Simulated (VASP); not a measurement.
# Ga20As20H9C3N in VASP: single point with PBE+D3(BJ)

Aim: the single point of Ga20As20H9C3N with PBE+D3(BJ).

Everything below comes from runs of VASP 6.6.1. Logs are shortened: lines on timing, memory, paths and dates and some standing lists are left out, and cuts for length are marked.

### 1 The slab as given

The cell holds a slab with vacuum, 53 atoms: a = 7.995 Å, b = 11.306 Å, c = 23.495 Å, α = 90.00°, β = 90.00°, γ = 90.00°.

The cell was built by a generator and needn't be a form met in nature.

### 2 Single point, PBE+D3(BJ)

INCAR reads:

```
SYSTEM = Ga20As20H9C3N
  PREC = Accurate
  ENCUT = 400
  EDIFF = 1E-6
  ISMEAR = 0
  SIGMA = 0.05
  LREAL = Auto
  LASPH = .TRUE.
  NELM = 100
  ALGO = Fast
  ISIF = 2
  LWAVE = .FALSE.
  LCHARG = .FALSE.
  GGA = PE
  IVDW = 12
  ISYM = 0
```

KPOINTS reads:

```
Automatic mesh
0
G
  3 2 1
  0 0 0
```

POSCAR reads:

```
Ga20As20H9C3N
1.0
    7.9945492681      0.0000000000      0.0000000000
    0.0000000000     11.3060000000      0.0000000000
    0.0000000000      0.0000000000     23.4945492681
Ga As N C H
20 20 1 3 9
Direct
    0.0000000000      0.0000000000      0.1064076596
    0.7500000000      0.2500000000      0.1914757872
    0.2500000000      0.2500000000      0.1914757872
    0.5000000000      0.0000000000      0.1064076596
    0.5000000000      0.0000000000      0.2765439149
    0.2500000000      0.2500000000      0.3616120426
    0.7500000000      0.2500000000      0.3616120426
    0.0000000000      0.0000000000      0.2765439149
    0.0000000000      0.0000000000      0.4466801703
    0.5000000000      0.0000000000      0.4466801703
    0.0000000000      0.5000000000      0.1064076596
    0.7500000000      0.7500000000      0.1914757872
    0.2500000000      0.7500000000      0.1914757872
    0.5000000000      0.5000000000      0.1064076596
    0.5000000000      0.5000000000      0.2765439149
    0.2500000000      0.7500000000      0.3616120426
    0.7500000000      0.7500000000      0.3616120426
    0.0000000000      0.5000000000      0.2765439149
    0.0000000000      0.5000000000      0.4466801703
    0.5000000000      0.5000000000      0.4466801703
    0.0000000000      0.3750000000      0.1914757872
    0.5000000000      0.3750000000      0.1914757872
    0.7500000000      0.1250000000      0.1064076596
    0.2500000000      0.1250000000      0.1064076596
    0.5000000000      0.3750000000      0.3616120426
    0.0000000000      0.3750000000      0.3616120426
    0.2500000000      0.1250000000      0.2765439149
    0.7500000000      0.1250000000      0.2765439149
    0.7500000000      0.1250000000      0.4466801703
    0.2500000000      0.1250000000      0.4466801703
    0.0000000000      0.8750000000      0.1914757872
    0.5000000000      0.8750000000      0.1914757872
    0.7500000000      0.6250000000      0.1064076596
    0.2500000000      0.6250000000      0.1064076596
    0.5000000000      0.8750000000      0.3616120426
    0.0000000000      0.8750000000      0.3616120426
    0.2500000000      0.6250000000      0.2765439149
    0.7500000000      0.6250000000      0.2765439149
    0.7500000000      0.6250000000      0.4466801703
    0.2500000000      0.6250000000      0.4466801703
    0.5000000000      0.5000000000      0.5322441867
    0.5440765701      0.6179900679      0.5508202211
    0.3334558366      0.4679964631      0.5508209822
    0.6224702455      0.4140125180      0.5508210785
    0.4530694953      0.6806394454      0.5340593242
    0.5472730018      0.6265729685      0.5975468584
    0.6669780339      0.6406823340      0.5340652916
    0.2442111010      0.5319087646      0.5340631780
    0.3213424610      0.4656667410      0.5975464907
    0.3022303990      0.3809378740      0.5340611219
    0.7447063192      0.4384214824      0.5340629518
    0.5888159162      0.3274074608      0.5340627272
    0.6313760057      0.4077594892      0.5975472291
```

Potentials or basis: VASP PAW PBE potentials, release 64 (Ga_d, As, N, C, H).

The run is started by

```console
> cat potpaw_PBE.64/Ga_d/POTCAR potpaw_PBE.64/As/POTCAR potpaw_PBE.64/N/POTCAR potpaw_PBE.64/C/POTCAR potpaw_PBE.64/H/POTCAR > POTCAR
> mpirun -np 8 vasp_std > vasp.out
```

OUTCAR:

```text
SYSTEM = Ga20As20H9C3N
   PREC = Accurate
   ENCUT = 400
   EDIFF = 1E-6
   ISMEAR = 0
   LREAL = Auto
   LASPH = .TRUE.
   NELM = 100
   ISIF = 2
   GGA = PE
   IVDW = 12
   ISYM = 0
 IVDW          = 12

 ion  position               nearest neighbor table
   1  0.000  0.000  0.106-  31 2.45  24 2.45  23 2.45
   2  0.750  0.250  0.191-  23 2.45  22 2.45  21 2.45  28 2.45
   3  0.250  0.250  0.191-  24 2.45  22 2.45  21 2.45  27 2.45
   4  0.500  0.000  0.106-  32 2.45  24 2.45  23 2.45
   5  0.500  0.000  0.277-  27 2.45  28 2.45  35 2.45  32 2.45
   6  0.250  0.250  0.362-  25 2.45  26 2.45  27 2.45  30 2.45
   7  0.750  0.250  0.362-  25 2.45  26 2.45  28 2.45  29 2.45
   8  0.000  0.000  0.277-  27 2.45  28 2.45  36 2.45  31 2.45
   9  0.000  0.000  0.447-  29 2.45  30 2.45  36 2.45
  10  0.500  0.000  0.447-  29 2.45  30 2.45  35 2.45
  11  0.000  0.500  0.106-  21 2.45  33 2.45  34 2.45
  12  0.750  0.750  0.191-  33 2.45  32 2.45  31 2.45  38 2.45
  13  0.250  0.750  0.191-  34 2.45  32 2.45  31 2.45  37 2.45
  14  0.500  0.500  0.106-  22 2.45  33 2.45  34 2.45
  15  0.500  0.500  0.277-  37 2.45  38 2.45  25 2.45  22 2.45
  16  0.250  0.750  0.362-  35 2.45  36 2.45  37 2.45  40 2.45
  17  0.750  0.750  0.362-  35 2.45  36 2.45  38 2.45  39 2.45
  18  0.000  0.500  0.277-  37 2.45  38 2.45  26 2.45  21 2.45
  19  0.000  0.500  0.447-  39 2.45  40 2.45  26 2.45
  20  0.500  0.500  0.447-  41 2.01  40 2.45  39 2.45  25 2.45
  21  0.000  0.375  0.191-  11 2.45   3 2.45   2 2.45  18 2.45
  22  0.500  0.375  0.191-  14 2.45   3 2.45   2 2.45  15 2.45
[... 14 lines left out ...]
  37  0.250  0.625  0.277-  15 2.45  18 2.45  16 2.45  13 2.45
  38  0.750  0.625  0.277-  15 2.45  18 2.45  17 2.45  12 2.45
  39  0.750  0.625  0.447-  19 2.45  20 2.45  17 2.45
  40  0.250  0.625  0.447-  19 2.45  20 2.45  16 2.45
  41  0.500  0.500  0.532-  43 1.45  42 1.45  44 1.45  20 2.01
  42  0.544  0.618  0.551-  45 1.09  47 1.09  46 1.10  41 1.45
  43  0.333  0.468  0.551-  50 1.09  48 1.09  49 1.10  41 1.45
  44  0.622  0.414  0.551-  51 1.09  52 1.09  53 1.10  41 1.45
  45  0.453  0.681  0.534-  42 1.09
  46  0.547  0.627  0.598-  42 1.10
  47  0.667  0.641  0.534-  42 1.09
  48  0.244  0.532  0.534-  43 1.09
  49  0.321  0.466  0.598-  43 1.10
  50  0.302  0.381  0.534-  43 1.09
  51  0.745  0.438  0.534-  44 1.09
  52  0.589  0.327  0.534-  44 1.09
  53  0.631  0.408  0.598-  44 1.10

IMPORTANT INFORMATION: All symmetrisations will be switched off!
NOSYMM: (Re-)initialisation of all symmetry stuff for point group C_1.

----------------------------------------------------------------------------------------

                                     Primitive cell

  volume of cell :    2123.5871

  direct lattice vectors                    reciprocal lattice vectors
     7.994549268  0.000000000  0.000000000     0.125085226  0.000000000  0.000000000
     0.000000000 11.306000000  0.000000000     0.000000000  0.088448611  0.000000000
     0.000000000  0.000000000 23.494549268     0.000000000  0.000000000  0.042563064

  length of vectors
     7.994549268 11.306000000 23.494549268     0.125085226  0.088448611  0.042563064

  position of ions in fractional coordinates (direct lattice)
     0.000000000  0.000000000  0.106407660
     0.750000000  0.250000000  0.191475787
     0.250000000  0.250000000  0.191475787
     0.500000000  0.000000000  0.106407660
     0.500000000  0.000000000  0.276543915
     0.250000000  0.250000000  0.361612043
[... 45 lines left out ...]
     0.588815916  0.327407461  0.534062727
     0.631376006  0.407759489  0.597547229

  ion indices of the primitive-cell ions
   primitive index   ion index
                 1           1
                 2           2
                 3           3
                 4           4
                 5           5
                 6           6
[... 45 lines left out ...]
                52          52
                53          53

----------------------------------------------------------------------------------------

 KPOINTS: Automatic mesh

Automatic generation of k-mesh.
 Grid dimensions read from file:
 generate k-points for:    3    2    1

 Generating k-lattice:

  Cartesian coordinates                     Fractional coordinates (reciprocal lattice)
     0.041695075  0.000000000  0.000000000     0.333333333  0.000000000  0.000000000
     0.000000000  0.044224306  0.000000000     0.000000000  0.500000000  0.000000000
     0.000000000  0.000000000  0.042563064     0.000000000  0.000000000  1.000000000

  Length of vectors
     0.041695075  0.044224306  0.042563064

  Shift w.r.t. Gamma in fractional coordinates (k-lattice)
     0.000000000  0.000000000  0.000000000

 Subroutine IBZKPT returns following result:
 ===========================================

 Found      4 irreducible k-points:

 Following reciprocal coordinates:
            Coordinates               Weight
  0.000000  0.000000  0.000000      1.000000
  0.333333  0.000000  0.000000      2.000000
  0.000000  0.500000  0.000000      1.000000
  0.333333  0.500000  0.000000      2.000000
   k-points           NKPTS =      4   k-points in BZ     NKDIM =      4   number of bands    NBANDS=    232
   number of dos      NEDOS =    301   number of ions     NIONS =     53
   total plane-waves  NPLWV = 691200
   dimension x,y,z NGX =    54 NGY =   80 NGZ =  160
   dimension x,y,z NGXF=   108 NGYF=  160 NGZF=  320
   ions per type =              20  20   1   3   9
   NGX,Y,Z   is equivalent  to a cutoff of  11.23, 11.76, 11.32 a.u.
   NGXF,Y,Z  is equivalent  to a cutoff of  22.46, 23.53, 22.64 a.u.
 SYSTEM =  Ga20As20H9C3N
   PREC   = accura    normal or accurate (medium, high low for compatibility)
   ISTART =      0    job   : 0-new  1-cont  2-samecut
   ICHARG =      2    charge: 1-file 2-atom 10-const
   ISPIN  =      1    spin polarized calculation?
   LNONCOLLINEAR =      F non collinear calculations
   LSORBIT =      F    spin-orbit coupling
   LASPH  =      T    aspherical Exc in radial PAW
   ENCUT  =  400.0 eV  29.40 Ry    5.42 a.u.  13.04 18.44 38.31*2*pi/ulx,y,z
   NELM   =    100;   NELMIN=  2; NELMDL= -5     # of ELM steps
   EDIFF  = 0.1E-05   stopping-criterion for ELM
   LREAL  =      T    real-space projection
   EDIFFG = 0.1E-04   stopping-criterion for IOM
   NSW    =      0    number of steps for IOM
   IBRION =     -1    ionic relax: 0-MD 1-quasi-New 2-CG
   NFREE  =      0    steps in history (QN), initial steepest desc. (CG)
   ISIF   =      2    stress and relaxation
   ISYM   =      0    0-nonsym 1-usesym 2-fastsym
   POTIM  = 0.5000    time-step for ionic-motion
   TEBEG  =    0.0;   TEEND  =   0.0 temperature during run
   PSTRESS=    0.0 pullay stress
   NELECT =     386.0000    total number of electrons
   NUPDOWN=      -1.0000    fix difference up-down
   EMIN   =  10.00;   EMAX   =-10.00  energy-range for DOS
   EFERMI =   0.00;   METHOD = LEGACY
   ISMEAR =     0;   SIGMA  =   0.05  broadening in eV -4-tet -1-fermi 0-gaus
   EFERMI_NEDOS =   21; number of points for ismear=-14 and -15
   IALGO  =     68    algorithm
   IMIX   =      4    mixing-type and parameters
     AMIX     =   0.40;   BMIX     =  1.00
     AMIX_MAG =   1.60;   BMIX_MAG =  1.00
  volume/ion in A,a.u.               =      40.07       270.39
  Fermi-wavevector in a.u.,A,eV,Ry     =   0.927358  1.752452 11.700903  0.859992
  Thomas-Fermi vector in A             =   2.053419
   LORBIT       =      0    0 simple, 1 ext, 2 COOP (PROOUT), +10 PAW based schemes
   GGA     = PE    functional components
   LHFCALC =     F    Hartree Fock is set to
   AEXX    =    0.0000 exact exchange contribution
   IVDW    =    12    specifies the selected vdW correction
   LEPSILON=     F    determine dielectric tensor
   LRPA    =     F    only Hartree local field effects (RPA)
 non-spin polarized calculation
 RMM-DIIS sequential band-by-band and
 Gauss-broadening in eV      SIGMA  =   0.05
  energy-cutoff  :      400.00
  volume of cell :     2123.59
 maximum number of plane-waves:     38616
 NGX is ok and might be reduce to    54
   NGX = 27   NGY = 37   NGZ = 77

 number of electron     385.9999862 magnetization

 Free energy of the ion-electron system (eV)
  ---------------------------------------------------
  ext. energy  EPLUGINS =         0.00000000
  ---------------------------------------------------
  free energy    TOTEN  =      -221.18839991 eV

  energy without entropy =     -221.16993017  energy(sigma->0) =     -221.17916504

 E-fermi :  -0.5778     XC(G=0):  -5.1015

 val. band max:       -0.6023101932   @ k =   0.0000   0.0000   0.0000
 cond. band min:      -0.2947628290   @ k =   0.3333   0.5000   0.0000
 fundamental gap:      0.3075473642
 Fermi energy:        -0.5777947336

 k-point     1 :       0.0000    0.0000    0.0000
  band No.  band energies     occupation
      1     -21.5209      2.00000
      2     -15.5769      2.00000
      3     -15.5663      2.00000
      4     -15.5617      2.00000
      5     -15.5578      2.00000
      6     -15.5521      2.00000
[... 197 lines left out ...]
    204       1.3660      0.00000
    205       1.6216      0.00000

 k-point     2 :       0.3333    0.0000    0.0000
  band No.  band energies     occupation
      1     -21.5209      2.00000
      2     -15.5765      2.00000
      3     -15.5643      2.00000
      4     -15.5610      2.00000
      5     -15.5585      2.00000
      6     -15.5526      2.00000
[... 197 lines left out ...]
    204       1.8906      0.00000
    205       2.0956      0.00000

 k-point     3 :       0.0000    0.5000    0.0000
  band No.  band energies     occupation
      1     -21.5209      2.00000
      2     -15.5768      2.00000
      3     -15.5661      2.00000
      4     -15.5603      2.00000
      5     -15.5591      2.00000
      6     -15.5521      2.00000
[... 197 lines left out ...]
    204       1.6383      0.00000
    205       1.6826      0.00000

 k-point     4 :       0.3333    0.5000    0.0000
  band No.  band energies     occupation
      1     -21.5209      2.00000
      2     -15.5765      2.00000
      3     -15.5642      2.00000
      4     -15.5605      2.00000
      5     -15.5589      2.00000
      6     -15.5525      2.00000
[... 197 lines left out ...]
    204       2.0349      0.00000
    205       2.0625      0.00000
 [bands above 205 left out]

------------------------ aborting loop because EDIFF is reached ----------------------------------------

 Edisp (eV)  -10.76852

 E8    (eV) :    -4.8204

  FORCE on cell =-STRESS in cart. coord.  units (eV):
  Direction    XX          YY          ZZ          XY          YZ          ZX
  --------------------------------------------------------------------------------------
  -------------------------------------------------------------------------------------
  Total       3.43211    -1.05325    19.00861    -0.26046    -3.48252    -1.01159
  in kB       2.58941    -0.79464    14.34137    -0.19651    -2.62745    -0.76321
  external pressure =        5.38 kB  Pullay stress =        0.00 kB

 VOLUME and BASIS-vectors are now :
 -----------------------------------------------------------------------------
  energy-cutoff  :      400.00
  volume of cell :     2123.59
      direct lattice vectors                 reciprocal lattice vectors
     7.994549268  0.000000000  0.000000000     0.125085226  0.000000000  0.000000000
     0.000000000 11.306000000  0.000000000     0.000000000  0.088448611  0.000000000
     0.000000000  0.000000000 23.494549268     0.000000000  0.000000000  0.042563064

 POSITION                                       TOTAL-FORCE (eV/Angst)
 -----------------------------------------------------------------------------------
      0.00000      0.00000      2.50000        -0.000759      0.937150      1.043751
      5.99591      2.82650      4.49864        -0.001762     -0.426112      0.277807
      1.99864      2.82650      4.49864         0.001320     -0.424364      0.268276
      3.99727      0.00000      2.50000         0.000422      0.937747      1.023593
      3.99727      0.00000      6.49727         0.007400      0.487158      0.009345
      1.99864      2.82650      8.49591        -0.013479     -0.438973     -0.250037
[... 45 lines left out ...]
      4.70732      3.70167     12.54756         0.022922     -0.375313     -0.102733
      5.04757      4.61013     14.03910        -0.098236      0.120444      0.061897
 -----------------------------------------------------------------------------------
    total drift:                               -0.000003     -0.012979     -0.114768

  FREE ENERGIE OF THE ION-ELECTRON SYSTEM (eV)
  ---------------------------------------------------
  free  energy   TOTEN  =      -231.9569240832 eV

  energy  without entropy=     -231.9384543445  energy(sigma->0) =     -231.94768921
```

Wall time 13 min (8 MPI ranks of Intel Xeon Platinum 8488C (Sapphire Rapids), shared host); peak memory 0.53 GiB.

Results:

```yaml
Free_energy: -231.9569 eV
Largest_force: 2.123 eV/Å
Band_gap_on_the_k_mesh: none (metal or under the smearing width)
Dispersion_energy_per_atom: -0.203 eV
```

Forces on the atoms (eV/Å):
```
Ga  -0.001  0.937  1.044
Ga  -0.002 -0.426  0.278
Ga   0.001 -0.424  0.268
Ga   0.000  0.938  1.024
Ga   0.007  0.487  0.009
Ga  -0.013 -0.439 -0.250
Ga   0.017 -0.437 -0.259
Ga  -0.008  0.467  0.120
Ga  -0.004  0.868 -1.057
Ga   0.002  0.931 -1.068
Ga   0.015  0.929  1.029
Ga  -0.003 -0.413  0.276
Ga   0.001 -0.439  0.292
Ga  -0.017  0.956  1.059
Ga  -0.008  0.505  0.011
Ga  -0.197 -0.496 -0.015
Ga   0.224 -0.440 -0.070
Ga   0.006  0.487  0.005
Ga  -0.033  0.988 -1.201
Ga  -0.029  1.252 -1.714
As  -0.005 -0.614 -0.367
As   0.008 -0.610 -0.363
As   0.002 -0.119 -1.448
As  -0.001 -0.119 -1.445
As   0.020 -0.606  0.492
As  -0.023 -0.552  0.352
As   0.005 -0.010 -0.015
As  -0.003 -0.010 -0.022
As  -0.010 -0.097  1.467
As   0.021 -0.069  1.474
As   0.003 -0.620 -0.365
As  -0.002 -0.611 -0.340
As   0.002 -0.148 -1.425
As   0.003 -0.137 -1.465
As  -0.009 -0.627  0.345
As   0.006 -0.535  0.174
As   0.000 -0.016 -0.049
As  -0.002 -0.042 -0.041
As   0.669  0.158 -0.392
As  -0.264  0.535  0.106
N   -0.057 -0.528  0.710
C   -0.073  0.769  1.190
C   -0.685 -0.554  0.898
C    0.499 -0.713  0.578
H   -0.171  0.219 -0.140
H   -0.171 -0.336  0.160
H    0.115  0.160  0.211
H   -0.143  0.190  0.108
H    0.219  0.013  0.088
H   -0.137 -0.391 -0.105
H    0.300  0.046 -0.108
H    0.023 -0.375 -0.103
H   -0.098  0.120  0.062
```

Levels at points of the mesh, in eV from the Fermi level:
```csv
k point,band 190,band 191,band 192,band 193,band 194,band 195,band 196,band 197
"(0.00, 0.00, 0.00)",-0.24,-0.15,-0.04,-0.03,-0.02,0.32,0.40,0.52
"(0.00, 0.50, 0.00)",-0.11,-0.08,-0.05,-0.03,0.29,0.38,0.69,0.71
```

Caveat: the cutoff is under 1.25 times the usual one of these potentials, so pressure, stress and relaxed cells hold a basis-set (Pulay) error.
